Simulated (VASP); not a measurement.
Input:

```
CELL_PARAMETERS angstrom
      4.00304     0.00000     0.00000
      0.00000     4.00304     0.00000
      0.00000     0.00000     4.11539
ATOMIC_POSITIONS crystal
  Ba 0.00000 0.00000 0.00338
  Ti 0.50000 0.50000 0.52139
  O  0.50000 0.50000 0.97030
  O  0.00000 0.50000 0.48447
  O  0.50000 0.00000 0.48447
```

Level of theory: optB88-vdW, VASP's PBE PAW potentials (set 64) (plane waves; VASP 6.6.1). Numerical set-up: 520 eV cut-off, 6×6×6 Γ-centred mesh, tetrahedra with Blöchl corrections, potentials Ba_sv Ti_sv O.

Unless said otherwise, spin-orbit coupling is left out, though it shifts the bands of the heavy elements here.

Tabulate the total density of states (states/eV per cell) against energy (eV; zero at the valence-band maximum or, without a gap, the Fermi level).

(E (eV), DOS (states/eV)): (-9.89, 8.06); (-9.54, 0.00); (-9.07, 0.00); (-8.71, 0.00); (-8.36, 0.00); (-8.01, 0.00); (-7.54, 0.00); (-7.18, 0.00); (-6.83, 0.00); (-6.36, 0.00); (-6.00, 0.00); (-5.65, 0.00); (-5.30, 0.00); (-4.83, 0.00); (-4.47, 0.00); (-4.12, 2.54); (-3.65, 3.72); (-3.29, 3.96); (-2.94, 4.90); (-2.59, 8.75); (-2.12, 3.53); (-1.76, 3.14); (-1.41, 1.62); (-1.06, 8.83); (-0.59, 4.35); (-0.23, 1.12); (0.12, 0.00); (0.59, 0.00); (0.95, 0.00); (1.30, 0.00); (1.65, 0.00); (2.12, 0.40); (2.48, 2.34); (2.83, 2.57); (3.30, 6.88); (3.66, 3.79); (4.01, 0.41); (4.36, 1.28); (4.83, 1.43); (5.19, 0.85)
Within 2 eV below the valence-band maximum the largest weight inside VASP's projection spheres is O p.

The compound is BaTiO3 in the tetragonal perovskite structure. It was relaxed first.
